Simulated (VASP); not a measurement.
Computed with PBE GGA, VASP's PBE PAW potentials (set 64) (plane waves; VASP).

Input for VASP

**POSCAR**
```
TiC
1.0
  0.0000000000   2.1992450000   2.1808930000
  2.2162630000   0.0000000000   2.1808930000
  2.2162630000   2.1992450000   0.0000000000
Ti C
1 1
direct
  0.0000000000   0.0000000000   0.0000000000
  0.4780250000   0.5219750000   0.5219750000
```

### INCAR
```
! general
SYSTEM  = TiC
PREC    = Accurate
ENCUT   = 520
LREAL   = .False.   ! projection in real space or not
LASPH   = .True.

! electronic loop
EDIFF   = 1E-6
NELM    = 100   ! most electronic steps
ALGO    = Normal
LMAXMIX = 4   ! l cut-off of mixed one-centre charges

! smearing
ISMEAR  = 1
SIGMA   = 0.1

! functional
GGA     = PE   ! PBE

! ions
ISIF    = 2   ! forces and stress, cell fixed

! output
LWAVE   = .False.
LCHARG  = .False.
```

### KPOINTS
```
K-points
0
M
7 7 7
```

POTCAR, in this order: Ti_sv C (PBE.64 set). Program: vasp_std.

What VASP printed:

### OSZICAR
```
       N       E                     dE             d eps       ncg     rms          rms(c)
DAV:   1     0.119424697681E+03    0.11942E+03   -0.84928E+03  1536   0.158E+03
DAV:   2    -0.137891797034E+02   -0.13321E+03   -0.12677E+03  1596   0.381E+02
DAV:   3    -0.239493248056E+02   -0.10160E+02   -0.96990E+01  2104   0.991E+01
DAV:   4    -0.243706999220E+02   -0.42138E+00   -0.42103E+00  1992   0.197E+01
DAV:   5    -0.243825266099E+02   -0.11827E-01   -0.11826E-01  2160   0.297E+00    0.179E+01
DAV:   6    -0.194378730996E+02    0.49447E+01   -0.33855E+01  1828   0.700E+01    0.761E+00
DAV:   7    -0.187020030210E+02    0.73587E+00   -0.56818E+00  1940   0.296E+01    0.466E+00
DAV:   8    -0.186596700754E+02    0.42333E-01   -0.12870E-01  1668   0.455E+00    0.324E+00
DAV:   9    -0.186475747110E+02    0.12095E-01   -0.25326E-01  1716   0.644E+00    0.912E-01
DAV:  10    -0.186422996710E+02    0.52750E-02   -0.22927E-02  2224   0.208E+00    0.618E-01
DAV:  11    -0.186401922299E+02    0.21074E-02   -0.67936E-03  1676   0.124E+00    0.150E-01
DAV:  12    -0.186401433538E+02    0.48876E-04   -0.62671E-04  2208   0.266E-01    0.468E-02
DAV:  13    -0.186401198459E+02    0.23508E-04   -0.70244E-05  1952   0.978E-02    0.136E-02
DAV:  14    -0.186401193013E+02    0.54452E-06   -0.32315E-06  1752   0.192E-02
   1 F= -.18640119E+02 E0= -.18639884E+02  d E =-.704599E-03
```

OUTCAR:
```
------------------------ aborting loop because EDIFF is reached ----------------------------------------
  FORCE on cell =-STRESS in cart. coord.  units (eV):
  Direction    XX          YY          ZZ          XY          YZ          ZX
  --------------------------------------------------------------------------------------
  Total       -1.4014831     -1.2469319     -0.9346519      0.0000000      0.0000000      0.0000000
  in kB     -105.6183056    -93.9710438    -70.4370601      0.0000000      0.0000000      0.0000000
  external PRESSURE =     -90.0088032 kB  Pullay stress =       0.0000000 kB
  volume of cell :       21.26
      direct lattice vectors                 reciprocal lattice vectors
     0.000000000  2.199245000  2.180893000    -0.225604994  0.227350750  0.229263884
     2.216263000  0.000000000  2.180893000     0.225604994 -0.227350750  0.229263884
     2.216263000  2.199245000  0.000000000     0.225604994  0.227350750 -0.229263884
 POSITION                                       TOTAL-FORCE (eV/Angst)
 -----------------------------------------------------------------------------------
      0.00000      0.00000      0.00000         0.615741      0.000000      0.000000
      2.31367      2.19924      2.18089        -0.615741      0.000000      0.000000
 -----------------------------------------------------------------------------------
    total drift:                               -0.000002      0.000000     -0.000000
  FREE ENERGIE OF THE ION-ELECTRON SYSTEM (eV)
  ---------------------------------------------------
  free  energy   TOTEN  =       -18.6401193013 eV

  energy  without entropy=      -18.6394147025  energy(sigma->0) =      -18.63988444
```
(Selected blocks of OUTCAR.)

**OUTCAR**
```
 val. band max:        8.8005778975   @ k =   0.0000   0.4286   0.4286

 cond. band min:       8.8224989089   @ k =   0.1429   0.0000   0.1429


 Fermi energy:         8.8192318759

 k-point     1 :       0.0000    0.0000    0.0000
  band No.  band energies     occupation
      1     -47.8288      2.00000
      2     -23.8806      2.00000
      3     -23.8800      2.00000
      4     -23.8663      2.00000
      5      -3.2864      2.00000
      6       9.3101     -0.00000
      7       9.3618     -0.00000
      8       9.5063     -0.00000
      9       9.7045     -0.00000
     10      10.5434     -0.00000
     11      10.7921     -0.00000
     12      10.8160     -0.00000

 k-point     2 :       0.1429   -0.0000   -0.0000
  band No.  band energies     occupation
      1     -47.8177      2.00000
      2     -23.9572      2.00000
      3     -23.8890      2.00000
      4     -23.8777      2.00000
      5      -2.8596      2.00000
      6       7.8089      2.00000
      7       8.3669      2.00000
      8       8.5082      2.00010
      9       9.9633     -0.00000
     10      10.0537     -0.00000
     11      11.0805      0.00000
     12      12.8539      0.00000

 k-point     3 :       0.2857    0.0000   -0.0000
  band No.  band energies     occupation
      1     -47.7927      2.00000
      2     -24.1351      2.00000
      3     -23.9086      2.00000
      4     -23.8941      2.00000
      5      -1.7142      2.00000
      6       5.6042      2.00000
      7       6.9852      2.00000
      8       7.0145      2.00000
      9      10.7531     -0.00000
     10      10.7722     -0.00000
     11      11.7169      0.00000
     12      14.9438      0.00000

 k-point     4 :       0.4286    0.0000   -0.0000
  band No.  band energies     occupation
      1     -47.7725      2.00000
      2     -24.2744      2.00000
      3     -23.9242      2.00000
      4     -23.9068      2.00000
      5      -0.3377      2.00000
      6       3.6443      2.00000
...
```

The compound is TiC in the rock salt structure. The cell is strained from cubic to orthorhombic and was not relaxed at this level, and atoms are displaced from their ideal sites. The run gives a metal: the "val. band max" and "cond. band min" are only the mesh's nearest levels below and above the Fermi energy, not the edges of a gap. The k-mesh is coarse (spacing up to 0.35 per Å, 2π included), so the numbers may not be converged in it. The run is one of a series of settings (KPOINTS 7×7×7 Monkhorst-Pack mesh against the base run), some of them coarse on purpose.
